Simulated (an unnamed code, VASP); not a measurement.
**Ga2AsP in two plane-wave programs**

Aim: how closely do two programs agree when they are given the same cell, functional and k mesh? Of the first pair: The structure shown is the start of the unnamed-code relaxation below; VASP solves that cell, so the two are compared at the walk's first step.

Main program and level: unnamed code; plane waves, with VASP 6.6.1 beside it; LDA.

## Step 1: The structure

The cell holds 16 atoms: 8 Ga, 4 As and 4 P. Its edges and angles: a = 3.854 Å, b = 3.854 Å, c = 22.655 Å, α = 90.0°, β = 90.0°, γ = 90.0°. It derives from GaAs and GaP. As first built, before any earlier steps moved the atoms or strained the cell (in the runner's words): kind superlattice; a GaAs; b GaP; planes_each 8; in_plane_lattice_ang 5.4505; series ['offset GaAs GaP', 5.4505, 'in-plane lattice (Å)']. The structure's axis is c.

## Step 2: unnamed code: relaxation, LDA

The unnamed code runs on its default PAW (the set named soft_2) files.

The two programs are compared at the cell with which this relaxation starts, whose forces are those of its first step.

Contents of input.yaml:

```yaml
crystal:
  lattice:
    - [3.8540855109, 0.0, 0.0]
    - [0.0, 3.8540855109, 0.0]
    - [0.0, 0.0, 22.65544]
  atoms:
    - { symbol: Ga, position: [0.0, 0.0, 0.0] }
    - { symbol: As, position: [0.5, 0.0, 0.0648544014] }
    - { symbol: Ga, position: [0.5, 0.5, 0.1297088028] }
    - { symbol: As, position: [0.0, 0.5, 0.1945632042] }
    - { symbol: Ga, position: [0.0, 0.0, 0.2594176057] }
    - { symbol: As, position: [0.5, 0.0, 0.3242720071] }
    - { symbol: Ga, position: [0.5, 0.5, 0.3891264085] }
    - { symbol: As, position: [0.0, 0.5, 0.4539808099] }
    - { symbol: Ga, position: [0.0, 0.0, 0.5188352113] }
    - { symbol: P, position: [0.5, 0.0, 0.5789808099] }
    - { symbol: Ga, position: [0.5, 0.5, 0.6391264085] }
    - { symbol: P, position: [0.0, 0.5, 0.6992720071] }
    - { symbol: Ga, position: [0.0, 0.0, 0.7594176057] }
    - { symbol: P, position: [0.5, 0.0, 0.8195632042] }
    - { symbol: Ga, position: [0.5, 0.5, 0.8797088028] }
    - { symbol: P, position: [0.0, 0.5, 0.9398544014] }
kpoints:
  mp_grid: { grid: [6, 6, 1] }
scf:
  occupations: { method: fermi_dirac, width: 0.02 }
  n_extra_bands: 16
hamiltonian:
  xc: lda
  pseudopotentials: { kind: paw }
output:
  forces: true
relax:
  f_tol: 0.03
  max_steps: 40
  cell: { fix: [a, b, angles] }
```

Run with:

```
$ dft run input.yaml --threads 3 --pin off --max-ram 8192MiB --backend cpu --events-out ev --progress --plain --runs-dir out
```

Numbers of over 12 decimals in the logs are rounded to 6 here.

Log:

```text
scf.n_extra_bands = 16 over 92 filled bands (N_el = 184.0): the run solves 108 bands
Engine: dft, x86_64-unknown-linux-gnu
Pseudopotentials: kind: paw
Pseudopotential: Ga, paw, valence charge 13, recommended cutoff 420 eV (normal), Ga.paw
Pseudopotential: As, paw, valence charge 15, recommended cutoff 420 eV (normal), As.paw
Pseudopotential: P, paw, valence charge 5, recommended cutoff 420 eV (normal), P.paw
Functional definition: SPW92
  exchange = slater_x
  correlation = pw_c
Crystal: 16 atoms, lattice volume = 336.523 Å³
Basis set: ecut = 420 eV, 6643 PW (Γ)
Bands: 108, of which v1, the nominal top of the filled ones, is band 92 counted from 1 (91 counted from 0)
Symmetry: 8 space group operations
Space group: P-4m2 (ITA 115), of the structure as read, at distance tolerance 7.0e-5 Å
k-points: 10 of 36
Non-local potential: Ga, projectors of the file, l = 0: 2, l = 1: 2, l = 2: 3, l = 3: 1
Non-local potential: As, projectors of the file, l = 0: 2, l = 1: 2, l = 2: 3, l = 3: 1
Non-local potential: P, projectors of the file, l = 0: 2, l = 1: 2, l = 2: 2
PAW form: soft (Blöchl's): semilocal exchange-correlation on the pseudo side does not see the compensation charge
PAW frozen core: Ga, regenerated for the run's functional, and the local potential with it (the file was generated under x = pbe(κ = 0.804, μ = 0.219515), c = pbe(β = 0.066725))
PAW frozen core: As, regenerated for the run's functional, and the local potential with it (the file was generated under x = pbe(κ = 0.804, μ = 0.219515), c = pbe(β = 0.066725))
PAW frozen core: P, regenerated for the run's functional, and the local potential with it (the file was generated under x = pbe(κ = 0.804, μ = 0.219515), c = pbe(β = 0.066725))
PAW one-centre angular grid: Ga, 590 points (default); XC on 64 Gauss nodes
PAW one-centre angular grid: As, 590 points (default); XC on 64 Gauss nodes
PAW one-centre angular grid: P, 110 points (default); XC on 64 Gauss nodes
Initial density: superposition of atomic densities (neutral atoms: chi_scale 0, normalization atom), corrected by the library's trained network
Initial wavefunctions: pseudopotential atomic-orbital guess
Functional: x = slater, c = lda
SCF iter   1: F=—  HF=-51660.034242 eV  |F-HF|=—  |Δ(HF+E_count)|=         —  Δρ=5.74e-3  dr2=1.30e-1  ethr=1.77e-3  ⟨swp⟩=7.2  Hψ=4200  notcnv=0  defer=3
preconditioner: auto → Resta (q_TF=auto, 2.467 Å⁻¹)  ε∞=4.0  [insulator: Δε(μ)=0.856 eV  Ē_g=13.915 eV  σ=0.020 eV  W_gap=1.00  n_scr=96 (ndim 8)  ℏωp=24.3 eV  f_vac=0.037  D(μ)=0.00/eV (n_scr^D=0)  ε∞_Penn≈4.0]
SCF iter   2: F=—  HF=-51659.992252 eV  |F-HF|=—  |Δ(HF+E_count)|=   4.20e-2  Δρ=3.11e-3  dr2=2.88e-2  ethr=7.09e-5  ⟨swp⟩=2.5  Hψ=1512  notcnv=0  defer=90
SCF iter   3: F=—  HF=-51659.987664 eV  |F-HF|=—  |Δ(HF+E_count)|=   4.59e-3  Δρ=1.28e-3  dr2=7.79e-3  ethr=1.57e-5  ⟨swp⟩=2.8  Hψ=1315  notcnv=0  defer=90
SCF iter   4: F=—  HF=-51659.986794 eV  |F-HF|=—  |Δ(HF+E_count)|=   8.70e-4  Δρ=3.08e-4  dr2=3.57e-4  ethr=4.24e-6  ⟨swp⟩=3.0  Hψ=1407  notcnv=0  defer=90
SCF iter   5: F=—  HF=-51659.986774 eV  |F-HF|=—  |Δ(HF+E_count)|=   2.04e-5  Δρ=1.22e-4  dr2=4.95e-5  ethr=1.94e-7  ⟨swp⟩=2.2  Hψ=1930  notcnv=0  defer=90
SCF iter   6: F=—  HF=-51659.986583 eV  |F-HF|=—  |Δ(HF+E_count)|=   1.91e-4  Δρ=4.31e-5  dr2=8.16e-6  ethr=2.69e-8  ⟨swp⟩=2.0  Hψ=2000  notcnv=0  defer=90
SCF iter   7: F=—  HF=-51659.986583 eV  |F-HF|=—  |Δ(HF+E_count)|=   2.65e-8  Δρ=1.54e-5  dr2=1.16e-6  ethr=4.43e-9  ⟨swp⟩=2.0  Hψ=1673  notcnv=0  defer=90
SCF iter   8: F=-51659.986582 eV  HF=-51659.986582 eV  |F-HF|=2.75e-9  |Δ(HF+E_count)|=   3.27e-7  Δρ=4.80e-6  dr2=7.97e-8  ethr=5.43e-11  ⟨swp⟩=4.0  Hψ=4971  notcnv=0
SCF 1 converged in 8 iterations: F = -51659.986582 eV  dr2 = 7.97e-8
  greatest PAW one-centre occupation: 0.999 electrons in one spin orbital (limit 2), on the As atom at site 5 (counted from 0), in its partial waves of l = 2
relax step   1: F+E_penalty+E_count = -51659.98658221 eV  Δ(F+E_penalty+E_count) = +0.000e0 eV  max|allowed force component| = 4.701e-2 eV/Å  Δτ_max = 0.0000 Å  P = -1.095 GPa  Ω = 336.523 Å³  fix = [a, b, alpha, beta, gamma]  reactions: a -0.057, b -0.057 GPa  (8 SCF iters, dr2 threshold 1.00e-7 eV, accepted)
[...]
relax step   2: F+E_penalty+E_count = -51660.06710612 eV  Δ(F+E_penalty+E_count) = -8.052e-2 eV  max|allowed force component| = 3.869e-2 eV/Å  Δτ_max = 0.0202 Å  P = +0.792 GPa  Ω = 328.897 Å³  energy of the carried Pulay correction = +1.806e-3 eV  fix = [a, b, alpha, beta, gamma]  reactions: a +1.230, b +1.230 GPa  (6 SCF iters, dr2 threshold 1.60e-6 eV, accepted)
[...]
relax step   3: F+E_penalty+E_count = -51660.06756558 eV  Δ(F+E_penalty+E_count) = -4.595e-4 eV  max|allowed force component| = 3.136e-3 eV/Å  Δτ_max = 0.0101 Å  P = +0.851 GPa  Ω = 328.666 Å³  energy of the carried Pulay correction = +1.862e-3 eV  fix = [a, b, alpha, beta, gamma]  reactions: a +1.274, b +1.274 GPa  (6 SCF iters, dr2 threshold 9.36e-8 eV, accepted)
[...]
relax step   4: F+E_penalty+E_count = -51660.06584234 eV  Δ(F+E_penalty+E_count) = +1.723e-3 eV  max|allowed force component| = 3.119e-3 eV/Å  Δτ_max = 0.0000 Å  P = +0.849 GPa  Ω = 328.666 Å³  fix = [a, b, alpha, beta, gamma]  reactions: a +1.274, b +1.274 GPa  stress off target by 2.47e-4 GPa on what of the cell is left free  SCF on the basis re-selected at this cell (its energy is not comparable with the rows above)  (6 SCF iters)
basis re-selected at this cell: Δ(F+E_penalty+E_count) = +1.723e-3 eV, ΔP = -0.002 GPa vs the last step (what re-selecting the basis moved, of the pressure what is left beyond the Pulay correction that the steps carried, after the strain that the cell walked since its last selection, with what the two solves' SCF thresholds leave and, on support functions, any second-order correction that the steps lacked; it is no measure of the basis error at this ecutwfc). The dense FFT grid was sized anew with the basis: this SCF ran on 27×27×150 points, the steps before it on 27×27×160, so part of this shift can come from that change (see relax.cell in the input reference). [rest of the remark cut]
SCF converged after 6 iterations
Free energy (F): -51660.065842 eV
Harris-Foulkes:  -51660.065842 eV  (|F-HF|=1.02e-10)
Internal energy: -51660.065842 eV  (E = F + TS)
E sigma→0 (E₀):  -51660.065842 eV
Fermi energy:    8.602346 eV
--- Per-component energies (eV) ---
  E_band       = -1476.808154
  E_kinetic    = 1637.013845
  E_local      = -30792.759634  (includes V_loc(G=0)·N_el)
  E_nonlocal   = 893.957852
  E_hartree    = 15130.019437
  E_xc         = -1117.159021
  E_vxc        = -1038.633441  (∫ρ·V_xc dr)
  E_paw        = -24477.740300  (= ΣΔE_a)
  E_vpaw       = -2436.425320  (= ΣTr[D̂ρ^β])
  E_aug_tail   = -0.000996  (compensation charges beyond the density's cutoff)
  E_ewald      = -12955.995190
  E_core_change = 22.598165  (= ΣΔE_core)
  E_smearing   = -0.000000  (= −TS)
  E_closure    = -0.000000  (closes the sum)
  Σ components = -51660.065842   (vs F -51660.065842, Δ=0.00e0)
--- Forces (eV/Å), atoms counted from 1 ---
  atom   1  Ga    -0.00000000     0.00000000     0.00049196
  atom   2  As     0.00000000     0.00000000     0.00268491
  atom   3  Ga    -0.00000000     0.00000000    -0.00097089
  atom   4  As     0.00000000     0.00000000    -0.00041514
  atom   5  Ga    -0.00000000     0.00000000     0.00000000
  atom   6  As     0.00000000     0.00000000     0.00041514
  atom   7  Ga    -0.00000000     0.00000000     0.00097089
  atom   8  As     0.00000000     0.00000000    -0.00268491
  atom   9  Ga    -0.00000000     0.00000000    -0.00049196
  atom  10  P      0.00000000     0.00000000    -0.00311888
  atom  11  Ga    -0.00000000     0.00000000     0.00096498
  atom  12  P      0.00000000     0.00000000    -0.00004253
  atom  13  Ga    -0.00000000     0.00000000     0.00000000
  atom  14  P      0.00000000     0.00000000     0.00004253
  atom  15  Ga    -0.00000000     0.00000000    -0.00096498
  atom  16  P      0.00000000     0.00000000     0.00311888
  max |Σ_I F_I| component: 1.36e-16 eV/Å
--- Stress (GPa, compression-positive) ---
        1.273581       0.000000       0.000000
        0.000000       1.273581       0.000000
        0.000000       0.000000      -0.000247
  P = ⅓ Tr σ = 0.8490 GPa (8.490 kbar)
--- Relaxed structure (3 steps of the walk, 3 accepted, 1 SCFs on fresh bases) ---
  F+E_penalty+E_count = -51660.06584234 eV   max|allowed force component| = 3.119e-3 eV/Å   (the final SCF, on the basis selected at the relaxed cell)
  cell:  # Å, volume = 328.6662 Å³
    - [3.8540855109, 0.0, 0]
    - [0.0, 3.8540855109, 0.0]
    - [0, 0.0, 22.126481]
  atoms:
    - { symbol: Ga, position: [0, 0.0, 0.00044926] }
    - { symbol: As, position: [0.5, 0.0, 0.065222] }
    - { symbol: Ga, position: [0.5, 0.5, 0.129897] }
    - { symbol: As, position: [0, 0.5, 0.194658] }
    - { symbol: Ga, position: [0, 0.0, 0.259418] }
    - { symbol: As, position: [0.5, 0.0, 0.324177] }
    - { symbol: Ga, position: [0.5, 0.5, 0.388939] }
    - { symbol: As, position: [0, 0.5, 0.453613] }
    - { symbol: Ga, position: [0, 0.0, 0.518386] }
    - { symbol: P, position: [0.5, 0.0, 0.578616] }
    - { symbol: Ga, position: [0.5, 0.5, 0.638936] }
    - { symbol: P, position: [0, 0.5, 0.699174] }
    - { symbol: Ga, position: [0, 0.0, 0.759418] }
    - { symbol: P, position: [0.5, 0.0, 0.819661] }
    - { symbol: Ga, position: [0.5, 0.5, 0.879899] }
    - { symbol: P, position: [0, 0.5, 0.940219] }
```

The job ended after 60 s (3 threads of Intel Xeon at 2.80GHz (Skylake/Cascade Lake), shared host; peak memory 0.96 GiB).

(Part 1 of 2 ends here.)

[Lines on the potential files, build, host, timing and source positions are cut from VASP's logs without a mark.]

[Logs are printed without paths, hosts, clocks, repeated set-up lines and the standing remarks that a program may print on its own settings, such as how far it seeks lower states.]

[Hosts, paths, dates, database ids (printed as entryN), source tags and the programs' standing remarks are cut or masked in the printed files.]

[VASP runs that did not converge can be left out without a line of their own.]
